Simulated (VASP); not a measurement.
These are PBEsol GGA, VASP's PBE PAW potentials (set 64) (plane waves; VASP) values and carry that method's errors.

Gaps are without spin-orbit coupling.

### Question
Order these relaxed crystals by band gap, smallest first: BaMg2P2, P-3m1 (164); HgS, P3_221 (154); Cl, Cmce (64); Cd2SeS, P3m1 (156).

### Answer
Cd2SeS, P3m1 (156) (0.67 eV), BaMg2P2, P-3m1 (164) (1.04 eV), HgS, P3_221 (154) (1.22 eV), Cl, Cmce (64) (2.15 eV)
